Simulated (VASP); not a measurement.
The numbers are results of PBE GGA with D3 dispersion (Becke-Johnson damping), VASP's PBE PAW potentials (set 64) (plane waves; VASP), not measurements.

VASP input:

KPOINTS:
```
Automatic
0
G
 8 8 1
0 0 0
```

**INCAR**
```
SYSTEM=Sc slab of MoSe2/Sc
PREC=Normal; ENCUT=350; LREAL=Auto
LASPH=T; SYMPREC=1E-4
EDIFF=1E-6; NELM=100; NELMIN=4
ALGO=Normal; LMAXMIX=4
ISMEAR=1; SIGMA=0.1
GGA=PE; IVDW=12
LWAVE=F; LCHARG=F; LORBIT=11
LVHAR=T
DIPOL=0.5 0.5 0.5
LDIPOL=T; IDIPOL=3
```

### POSCAR
```
Sc slab of MoSe2/Sc
1
    3.2900000000     0.0000000000     0.0000000000
   -1.6450000000     2.8492240000     0.0000000000
    0.0000000000     0.0000000000    20.2700000000
Sc
3
Direct
  0.3333330000   0.6666670000   0.3778664055
  0.3333330000   0.6666670000   0.6221335945
  0.6666670000   0.3333330000   0.5000000000
```

POTCAR, in this order: Sc_sv (PBE.64 set). Program: vasp_std. Read from the step before: WAVECAR.

Output

OSZICAR:
```
       N       E                     dE             d eps       ncg     rms          rms(c)
DAV:   1    -0.172504589985E+02   -0.17250E+02   -0.24852E-04   576   0.601E-02    0.230E-02
DAV:   2    -0.172505073410E+02   -0.48343E-04   -0.13481E-03   720   0.209E-01    0.466E-02
DAV:   3    -0.172504275052E+02    0.79836E-04   -0.58131E-04   704   0.153E-01    0.281E-03
DAV:   4    -0.172504295139E+02   -0.20086E-05   -0.13815E-05   508   0.260E-02    0.192E-03
DAV:   5    -0.172504297194E+02   -0.20553E-06   -0.58625E-07   280   0.925E-03
   1 F= -.18085588E+02 E0= -.18085797E+02  d E =0.626418E-03
```

**OUTCAR**
```
------------------------ aborting loop because EDIFF is reached ----------------------------------------
 Edisp (eV)   -0.83516
  FORCE on cell =-STRESS in cart. coord.  units (eV):
  Direction    XX          YY          ZZ          XY          YZ          ZX
  --------------------------------------------------------------------------------------
  Total      -0.89419    -0.89419    -0.27919     0.00000     0.00000     0.00000
  in kB      -7.53991    -7.53991    -2.35415     0.00000     0.00000     0.00000
  external pressure =       -5.81 kB  Pullay stress =        0.00 kB
  volume of cell :      190.01
      direct lattice vectors                 reciprocal lattice vectors
     3.290000000  0.000000000  0.000000000     0.303951368  0.175486378  0.000000000
    -1.645000000  2.849224000  0.000000000     0.000000000  0.350972756  0.000000000
     0.000000000  0.000000000 20.270000000     0.000000000  0.000000000  0.049333991
 POSITION                                       TOTAL-FORCE (eV/Angst)
 -----------------------------------------------------------------------------------
     -0.00000      1.89948      7.65935         0.000000      0.000000      0.018433
     -0.00000      1.89948     12.61065         0.000000     -0.000000     -0.018433
      1.64500      0.94974     10.13500        -0.000000     -0.000000      0.000000
 -----------------------------------------------------------------------------------
    total drift:                                0.001854     -0.001070      0.000000
  FREE ENERGIE OF THE ION-ELECTRON SYSTEM (eV)
  ---------------------------------------------------
  free  energy   TOTEN  =       -18.0855879474 eV

  energy  without entropy=      -18.0862143657  energy(sigma->0) =      -18.08579675

 total charge

# of ion       s       p       d       tot
------------------------------------------
    1        2.290   6.061   1.036   9.387
    2        2.290   6.061   1.036   9.387
    3        2.277   6.123   1.030   9.431
--------------------------------------------------
tot          6.858  18.245   3.102  28.206
```
(Selected blocks of OUTCAR.)

The cell is a three-layer slab with vacuum, built from Sc (hcp) and strained in the plane to the common cell of the MoSe2/Sc contact, so its energy and stress aren't those of a slab at Sc's own lattice constant. The run is without spin polarisation.
